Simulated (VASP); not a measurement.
All values below come from PBE GGA, VASP's PBE PAW potentials (set 64) (plane waves; VASP).

VASP ran on this input.

**POSCAR**
```
Cs
1
   -1.8689194074     1.8689194074     1.8689194074
    1.8689194074    -1.8689194074     1.8689194074
    1.8689194074     1.8689194074    -1.8689194074
Cs
1
Direct
  0.0000000000   0.0000000000   0.0000000000
```

**INCAR**
```
# general
SYSTEM  = Cs
PREC    = Accurate
ENCUT   = 500   # plane-wave cut-off (eV)
LREAL   = .FALSE.   # projection in real space or not
LASPH   = .TRUE.   # aspherical one-centre terms

# electronic loop
EDIFF   = 1E-6
NELM    = 100
ALGO    = Normal   # blocked Davidson
LMAXMIX = 4   # l cut-off of mixed one-centre charges

# smearing
ISMEAR  = 1   # Methfessel-Paxton
SIGMA   = 0.1

# functional
GGA     = PE   # PBE

# ions
IBRION  = 2   # conjugate gradients
NSW     = 40
ISIF    = 3   # ions, shape and volume
EDIFFG  = -0.02   # ionic stop
PSTRESS = 450

# output
LWAVE   = .FALSE.
LCHARG  = .FALSE.
```

KPOINTS:
```
Automatic mesh
0
Gamma
14 14 14
0 0 0
```

POTCAR, in this order: Cs_sv (PBE.64 set). Program: vasp_std.

Energy and stress use the plane-wave basis of the starting cell. Unless said otherwise, spin-orbit coupling is left out, though it shifts the bands of the heavy elements here.

**Question.** What does the run give for the energy per atom (σ→0), volume per atom, band gap (on the k-mesh)?

**Answer.** 
```yaml
energy per atom (σ→0): 2.045 eV/atom
band gap (on the k-mesh): none (metal, semimetal or under 0.01 eV)
volume_per_atom: 23.62 Å^3/atom
```

File OSZICAR:
```
...
DAV:   6     0.203008396971E+01    0.20992E-06   -0.35096E-08   832   0.173E-03
   4 F= 0.86779130E+01 E0= 0.86780794E+01  d E =-.125929E+00
       N       E                     dE             d eps       ncg     rms          rms(c)
DAV:   1     0.204480696778E+01    0.14723E-01   -0.55787E-03  1664   0.515E-01    0.670E-02
DAV:   2     0.204499129253E+01    0.18432E-03   -0.22241E-04  1800   0.105E-01    0.315E-02
DAV:   3     0.204504579436E+01    0.54502E-04   -0.19060E-04  1824   0.915E-02    0.631E-03
DAV:   4     0.204504516752E+01   -0.62684E-06   -0.48513E-07  1312   0.710E-03
   5 F= 0.86778453E+01 E0= 0.86780115E+01  d E =-.125997E+00
```

The compound is Cs in the bcc structure. This run relaxes it under an external pressure of 45 GPa, where bcc is hypothetical: real caesium leaves this structure at far lower pressure. F and E0 on the log's ionic-step lines include the pressure–volume term, so they are enthalpies; the energy in the answer leaves it out. Symmetry was kept, so distortions that lower it aren't found.
